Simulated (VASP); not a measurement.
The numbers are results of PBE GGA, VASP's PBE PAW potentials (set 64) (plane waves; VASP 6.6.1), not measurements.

The input files of a VASP run:

**INCAR**
```
! general
SYSTEM =Tc(100) slab
PREC   =Normal
ENCUT  =400
LREAL  =.FALSE.
LASPH  =.TRUE.

! electronic loop
EDIFF  =1E-6
NELM   =100
NELMIN =4
ALGO   =Normal
LMAXMIX=4

! smearing
ISMEAR =1
SIGMA  =0.1

! functional
GGA    =PE

! output
LWAVE  =.FALSE.
LCHARG =.FALSE.
LORBIT =11
LVHAR  =.TRUE.

! other
LDIPOL =.TRUE.
IDIPOL =3
DIPOL  =0.5 0.5 0.5
```

File POSCAR:
```
Tc(100) slab
1
    4.4013971944     0.0000000000     0.0000000000
    0.0000000000     2.7473869675     0.0000000000
    0.0000000000     0.0000000000    29.3162824156
Tc
12
Direct
  0.2500000000   0.5000000000   0.3108909337
  0.7500000000   0.0000000000   0.2873202020
  0.2500000000   0.0000000000   0.3906575552
  0.7500000000   0.5000000000   0.3639739790
  0.2500000000   0.5000000000   0.4723068771
  0.7500000000   0.0000000000   0.4463824081
  0.2500000000   0.0000000000   0.5536175919
  0.7500000000   0.5000000000   0.5276931229
  0.2500000000   0.5000000000   0.6360260210
  0.7500000000   0.0000000000   0.6093424448
  0.2500000000   0.0000000000   0.7126797980
  0.7500000000   0.5000000000   0.6891090663
```

### KPOINTS
```
Automatic mesh
0
Gamma
6 10 1
0 0 0
```

POTCAR, in this order: Tc_pv (PBE.64 set). Program: vasp_std. Read from the step before: WAVECAR.

The resulting files:

File OUTCAR:
```
 ion  position               nearest neighbor table
   1  0.250  0.500  0.311-   2 2.68   2 2.68   2 2.68   2 2.68   4 2.70   4 2.70   3 2.71   3 2.71
  LATTYP: Found a simple orthorhombic cell.
 ALAT       =     2.7473869675
 B/A-ratio  =     1.6020303097
 C/A-ratio  =    10.6706054744
 Subroutine PRICEL returns:
 Original cell was already a primitive cell.
 Subroutine GETGRP returns: Found  8 space group operations
The static configuration has the point symmetry C_2h.
 The point group associated with its full space group is D_2h.
The dynamic configuration has the point symmetry C_2h.
 Subroutine INISYM returns: Found  8 space group operations
 Subroutine IBZKPT returns following result:
 Found     24 irreducible k-points:

 Following reciprocal coordinates:
            Coordinates               Weight
  0.000000  0.000000  0.000000      1.000000
  0.166667  0.000000  0.000000      2.000000
  0.333333  0.000000  0.000000      2.000000
  0.500000  0.000000  0.000000      1.000000
  0.000000  0.100000  0.000000      2.000000
  0.166667  0.100000  0.000000      4.000000
  0.333333  0.100000  0.000000      4.000000
  0.500000  0.100000  0.000000      2.000000
  0.000000  0.200000  0.000000      2.000000
  0.166667  0.200000  0.000000      4.000000
  0.333333  0.200000  0.000000      4.000000
  0.500000  0.200000  0.000000      2.000000
  0.000000  0.300000  0.000000      2.000000
  0.166667  0.300000  0.000000      4.000000
  0.333333  0.300000  0.000000      4.000000
  0.500000  0.300000  0.000000      2.000000
  0.000000  0.400000  0.000000      2.000000
  0.166667  0.400000  0.000000      4.000000
  0.333333  0.400000  0.000000      4.000000
  0.500000  0.400000  0.000000      2.000000
  0.000000  0.500000  0.000000      1.000000
  0.166667  0.500000  0.000000      2.000000
...
```

### OSZICAR
```
       N       E                     dE             d eps       ncg     rms          rms(c)
DAV:   1    -0.120290821226E+03   -0.12029E+03   -0.57301E-03  6498   0.444E-01    0.314E-01
DAV:   2    -0.120421033398E+03   -0.13021E+00   -0.37924E-01  6741   0.379E+00    0.236E+00
DAV:   3    -0.120288420646E+03    0.13261E+00   -0.28396E-01  6911   0.316E+00    0.210E-01
DAV:   4    -0.120288525771E+03   -0.10512E-03   -0.70952E-03  6049   0.361E-01    0.422E-02
DAV:   5    -0.120288598399E+03   -0.72628E-04   -0.61603E-04  5787   0.136E-01    0.463E-02
DAV:   6    -0.120288574188E+03    0.24211E-04   -0.13202E-04  5960   0.744E-02    0.835E-03
DAV:   7    -0.120288575311E+03   -0.11230E-05   -0.13020E-05  5747   0.185E-02    0.719E-03
DAV:   8    -0.120288575132E+03    0.17917E-06   -0.16211E-06  3352   0.853E-03
   1 F= -.12028858E+03 E0= -.12028791E+03  d E =-.198277E-02
```

OUTCAR:
```
------------------------ aborting loop because EDIFF is reached ----------------------------------------
  FORCE on cell =-STRESS in cart. coord.  units (eV):
  Direction    XX          YY          ZZ          XY          YZ          ZX
  --------------------------------------------------------------------------------------
  Total       -8.6463979     -3.5900797     -2.0536443      0.0000000      0.0000000      0.0000000
  in kB      -39.0774762    -16.2253987     -9.2814648      0.0000000      0.0000000      0.0000000
  external PRESSURE =     -21.5281132 kB  Pullay stress =       0.0000000 kB
  volume of cell :      354.50
      direct lattice vectors                 reciprocal lattice vectors
     4.401397194  0.000000000  0.000000000     0.227200581  0.000000000  0.000000000
     0.000000000  2.747386968  0.000000000     0.000000000  0.363982217  0.000000000
     0.000000000  0.000000000 29.316282416     0.000000000  0.000000000  0.034110737
 POSITION                                       TOTAL-FORCE (eV/Angst)
 -----------------------------------------------------------------------------------
      1.10035      1.37369      9.11417         0.000000      0.000000      0.028719
      3.30105      0.00000      8.42316         0.000000     -0.000000      0.019655
      1.10035      0.00000     11.45263         0.000000     -0.000000      0.015354
      3.30105      1.37369     10.67036         0.000000     -0.000000     -0.007578
      1.10035      1.37369     13.84628        -0.000000     -0.000000      0.003543
      3.30105      0.00000     13.08627         0.000000      0.000000     -0.016872
      1.10035      0.00000     16.23001        -0.000000     -0.000000      0.016872
      3.30105      1.37369     15.47000         0.000000     -0.000000     -0.003543
      1.10035      1.37369     18.64592         0.000000     -0.000000      0.007578
      3.30105      0.00000     17.86366         0.000000      0.000000     -0.015354
      1.10035      0.00000     20.89312        -0.000000     -0.000000     -0.019655
      3.30105      1.37369     20.20212         0.000000     -0.000000     -0.028719
 -----------------------------------------------------------------------------------
    total drift:                                0.000000      0.000000      0.000000
  FREE ENERGIE OF THE ION-ELECTRON SYSTEM (eV)
  ---------------------------------------------------
  free  energy   TOTEN  =      -120.2885751318 eV

  energy  without entropy=     -120.2865923632  energy(sigma->0) =     -120.28791421

 total charge

# of ion       s       p       d       tot
------------------------------------------
    1        0.478   6.419   5.091  11.989
    2        0.465   6.311   5.154  11.931
    3        0.470   6.496   5.112  12.077
    4        0.483   6.514   5.113  12.110
    5        0.474   6.484   5.110  12.069
    6        0.474   6.478   5.108  12.060
    7        0.474   6.478   5.108  12.060
    8        0.474   6.484   5.110  12.069
    9        0.483   6.514   5.113  12.110
   10        0.470   6.496   5.112  12.077
   11        0.465   6.311   5.154  11.931
   12        0.478   6.419   5.091  11.989
--------------------------------------------------
tot          5.688  77.406  61.377 144.470
```
(Selected blocks of OUTCAR.)

The cell is a thin slab with vacuum, built from Tc (hcp): (100) face.
